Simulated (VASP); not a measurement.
Level of theory: PBE GGA with D4 dispersion, VASP's PBE PAW potentials (set 64) (plane waves; VASP).

A VASP calculation is set up with these files.

**POSCAR**
```
WSe2
3.2801350
  0.4999999838  -0.8660252768   0.0000000000
  0.4999999838   0.8660252768   0.0000000000
  0.0000000000   0.0000000000   3.9176472379
W Se
2 4
Direct
  0.3333330000   0.6666670000   0.2500000000
  0.6666670000   0.3333330000   0.7500000000
  0.3333330000   0.6666670000   0.8813873450
  0.6666670000   0.3333330000   0.3813873450
  0.6666670000   0.3333330000   0.1186126550
  0.3333330000   0.6666670000   0.6186126550
```

**INCAR**
```
SYSTEM=WSe2
PREC=Accurate; ENCUT=520; LREAL=.FALSE.
LASPH=.TRUE.
EDIFF=1E-7; NELM=100; ALGO=Normal
LMAXMIX=6
ISMEAR=-5
GGA=PE; IVDW=13
ISIF=2
LWAVE=.FALSE.; LCHARG=.TRUE.; LORBIT=11
NEDOS=601
LEFG=.TRUE.
```

**KPOINTS**
```
K-points
0
G
9 9 2
```

POTCAR, in this order: W_sv Se (PBE.64 set). Program: vasp_std.

What VASP printed:

File OUTCAR:
```
 ion  position               nearest neighbor table
   1  0.333  0.667  0.250-   4 2.54   5 2.54   4 2.54   5 2.54   4 2.54   5 2.54
   2  0.667  0.333  0.750-   3 2.54   6 2.54   3 2.54   6 2.54   3 2.54   6 2.54
   3  0.333  0.667  0.881-   2 2.54   2 2.54   2 2.54
   4  0.667  0.333  0.381-   1 2.54   1 2.54   1 2.54
   5  0.667  0.333  0.119-   1 2.54   1 2.54   1 2.54
   6  0.333  0.667  0.619-   2 2.54   2 2.54   2 2.54
  LATTYP: Found a hexagonal cell.
 ALAT       =     3.2801346127
 C/A-ratio  =     3.9176477005
 Subroutine PRICEL returns:
 Original cell was already a primitive cell.
 Subroutine GETGRP returns: Found 24 space group operations
The static configuration has the point symmetry D_3d.
 The point group associated with its full space group is D_6h.
The dynamic configuration has the point symmetry D_3d.
 Subroutine INISYM returns: Found 24 space group operations
 Subroutine IBZKPT returns following result:
 Found     24 irreducible k-points:

 Following reciprocal coordinates:
            Coordinates               Weight
  0.000000  0.000000  0.000000      1.000000
  0.111111  0.000000  0.000000      6.000000
  0.222222 -0.000000  0.000000      6.000000
  0.333333  0.000000  0.000000      6.000000
  0.444444 -0.000000  0.000000      6.000000
  0.111111  0.111111  0.000000      6.000000
  0.222222  0.111111  0.000000     12.000000
  0.333333  0.111111  0.000000     12.000000
  0.444444  0.111111  0.000000      6.000000
  0.222222  0.222222  0.000000      6.000000
  0.333333  0.222222  0.000000     12.000000
  0.333333  0.333333  0.000000      2.000000
  0.000000  0.000000  0.500000      1.000000
  0.111111  0.000000  0.500000      6.000000
  0.222222 -0.000000  0.500000      6.000000
  0.333333  0.000000  0.500000      6.000000
  0.444444 -0.000000  0.500000      6.000000
  0.111111  0.111111  0.500000      6.000000
...
```

OSZICAR:
```
       N       E                     dE             d eps       ncg     rms          rms(c)
DAV:   1     0.512963256389E+03    0.51296E+03   -0.28413E+04  1656   0.164E+03
DAV:   2    -0.115370499440E+02   -0.52450E+03   -0.51395E+03  1788   0.430E+02
DAV:   3    -0.441231213661E+02   -0.32586E+02   -0.32276E+02  1828   0.956E+01
DAV:   4    -0.449852914979E+02   -0.86217E+00   -0.85872E+00  1858   0.155E+01
DAV:   5    -0.450025898654E+02   -0.17298E-01   -0.17292E-01  1797   0.218E+00    0.297E+01
DAV:   6    -0.434915580284E+02    0.15110E+01   -0.10640E+01  1711   0.181E+01    0.108E+01
DAV:   7    -0.432672665930E+02    0.22429E+00   -0.48571E+00  1712   0.901E+00    0.563E+00
DAV:   8    -0.430926619426E+02    0.17460E+00   -0.77027E-01  1969   0.488E+00    0.119E+00
DAV:   9    -0.430955373696E+02   -0.28754E-02   -0.67527E-02  1902   0.130E+00    0.810E-01
DAV:  10    -0.430940659571E+02    0.14714E-02   -0.21145E-02  1891   0.920E-01    0.197E-01
DAV:  11    -0.430939450992E+02    0.12086E-03   -0.29917E-03  1867   0.339E-01    0.163E-01
DAV:  12    -0.430939181254E+02    0.26974E-04   -0.11199E-04  1880   0.599E-02    0.994E-02
DAV:  13    -0.430939101226E+02    0.80027E-05   -0.13919E-04  1915   0.656E-02    0.462E-03
DAV:  14    -0.430939107983E+02   -0.67564E-06   -0.43851E-06  1775   0.130E-02    0.641E-03
DAV:  15    -0.430939109491E+02   -0.15078E-06   -0.26594E-07  1528   0.308E-03    0.346E-03
DAV:  16    -0.430939110135E+02   -0.64480E-07   -0.15291E-07  1280   0.228E-03
   1 F= -.46065280E+02 E0= -.46065280E+02  d E =0.000000E+00
```

### OUTCAR
```
------------------------ aborting loop because EDIFF is reached ----------------------------------------
  Edisp (eV):   -2.97137
  FORCE on cell =-STRESS in cart. coord.  units (eV):
  Direction    XX          YY          ZZ          XY          YZ          ZX
  --------------------------------------------------------------------------------------
  Total      -0.00270    -0.00270    -0.10745     0.00000     0.00000     0.00000
  in kB      -0.03609    -0.03609    -1.43773     0.00000     0.00000     0.00000
  external pressure =       -0.50 kB  Pullay stress =        0.00 kB
  volume of cell :      119.74
      direct lattice vectors                 reciprocal lattice vectors
     1.640067447 -2.840679821  0.000000000     0.304865511 -0.176014205  0.000000000
     1.640067447  2.840679821  0.000000000     0.304865511  0.176014205  0.000000000
     0.000000000  0.000000000 12.850411823     0.000000000  0.000000000  0.077818518
 POSITION                                       TOTAL-FORCE (eV/Angst)
 -----------------------------------------------------------------------------------
      1.64007      0.94690      3.21260         0.000000     -0.000000      0.000000
      1.64007     -0.94690      9.63781         0.000000      0.000000      0.000000
      1.64007      0.94690     11.32619        -0.000000     -0.000000     -0.016530
      1.64007     -0.94690      4.90098        -0.000000      0.000000     -0.016530
      1.64007     -0.94690      1.52422        -0.000000      0.000000      0.016530
      1.64007      0.94690      7.94943        -0.000000     -0.000000      0.016530
 -----------------------------------------------------------------------------------
    total drift:                               -0.000000      0.001054     -0.000034
  FREE ENERGIE OF THE ION-ELECTRON SYSTEM (eV)
  ---------------------------------------------------
  free  energy   TOTEN  =       -46.0652799929 eV

  energy  without entropy=      -46.0652799929  energy(sigma->0) =      -46.06527999

 total charge

# of ion       s       p       d       tot
------------------------------------------
    1        2.310   6.278   3.376  11.964
    2        2.310   6.278   3.376  11.964
    3        1.477   2.351   0.071   3.899
    4        1.477   2.351   0.071   3.899
    5        1.477   2.351   0.071   3.899
    6        1.477   2.351   0.071   3.899
--------------------------------------------------
tot         10.527  21.959   7.037  39.523

 Electric field gradients after diagonalization (V/A^2)
 (convention: |V_zz| > |V_xx| > |V_yy|)
----------------------------------------------------------------------
 ion       V_xx      V_yy      V_zz     asymmetry (V_yy - V_xx)/ V_zz
----------------------------------------------------------------------
   1      72.435    72.428  -144.863       0.000
   2      72.435    72.428  -144.863       0.000
   3      33.744    33.743   -67.487       0.000
   4      33.744    33.743   -67.487       0.000
   5      33.744    33.743   -67.487       0.000
   6      33.744    33.743   -67.487       0.000
```
(Selected blocks of OUTCAR.)

OUTCAR:
```
 val. band max:        6.4361706309   @ k =   0.0000   0.0000   0.0000

 cond. band min:       7.4484334284   @ k =   0.2222   0.1111   0.0000


 Fermi energy:         6.4797217788

 k-point     1 :       0.0000    0.0000    0.0000
  band No.  band energies     occupation
      1     -67.8873      2.00000
      2     -67.8873      2.00000
      3     -32.1357      2.00000
      4     -32.1356      2.00000
      5     -31.9980      2.00000
      6     -31.9980      2.00000
      7     -31.9980      2.00000
      8     -31.9980      2.00000
      9      -8.8675      2.00000
     10      -8.5637      2.00000
     11      -7.7406      2.00000
     12      -7.2428      2.00000
     13      -0.7792      2.00000
     14       0.4561      2.00000
     15       2.6783      2.00000
     16       3.8432      2.00000
     17       3.8432      2.00000
     18       3.8644      2.00000
     19       3.8644      2.00000
     20       4.9482      2.00000
     21       4.9483      2.00000
     22       5.0153      2.00000
     23       5.0153      2.00000
     24       5.2571      2.00000
     25       5.4521      2.00000
     26       6.4362      2.00000
     27       9.0872      0.00000
     28       9.0905      0.00000
     29       9.1382      0.00000
     30       9.1432      0.00000
     31       9.1500      0.00000

 k-point     2 :       0.1111    0.0000    0.0000
  band No.  band energies     occupation
      1     -67.8861      2.00000
      2     -67.8860      2.00000
      3     -32.1303      2.00000
      4     -32.1303      2.00000
      5     -32.0263      2.00000
      6     -32.0263      2.00000
      7     -32.0047      2.00000
      8     -32.0047      2.00000
      9      -8.6800      2.00000
     10      -8.3781      2.00000
     11      -7.6332      2.00000
     12      -7.1568      2.00000
     13      -0.5377      2.00000
     14       0.6942      2.00000
     15       2.5230      2.00000
     16       3.2837      2.00000
     17       3.3300      2.00000
...
```

Unless said otherwise, spin-orbit coupling is left out, though it shifts the bands of the heavy elements here.

The compound is WSe2 in the 2H layered structure. It was relaxed first. The band edges printed are those on the 9 × 9 × 2 mesh, which misses the conduction band's minimum between Γ and K, so the gap read from them is too wide.
